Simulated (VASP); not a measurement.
VASP runs on Pb (fcc) share one base input (PBE GGA, plane waves, VASP's PBE PAW potentials (set 64)) and change the settings named in each case.

### POSCAR
```
Pb
1
    0.0000000000     2.5422660000     2.4744460000
    2.4550720000     0.0000000000     2.4744460000
    2.4550720000     2.5422660000     0.0000000000
Pb
1
Direct
  0.0000000000   0.0000000000   0.0000000000
```

KPOINTS:
```
K-points
0
Gamma
11 11 11
0 0 0
```

### INCAR
```
! general
SYSTEM  = Pb
PREC    = Accurate
ENCUT   = 400
LREAL   = .FALSE.
LASPH   = .TRUE.

! electronic loop
EDIFF   = 1E-6
NELM    = 100
ALGO    = Normal
LMAXMIX = 4

! smearing
ISMEAR  = 1
SIGMA   = 0.1

! functional
GGA     = PE

! ions
ISIF    = 2

! output
LWAVE   = .FALSE.
LCHARG  = .FALSE.
```

POTCAR, in this order: Pb_d (PBE.64 set). Program: vasp_std.

```csv
change,P (GPa),irreducible k-points
base run,1.17,216
ISYM = -1,1.19,1331
ISYM = 0,1.19,666
ISYM = 1,1.17,216
SYMPREC = 1E-3,1.17,216
```

The crystal is fcc Pb with its lattice strained to orthorhombic symmetry (Fmmm); the cell was not relaxed at this level. All runs sample the same full k-mesh, so the small change in pressure with ISYM is numerical scatter, not a physical effect of symmetry.
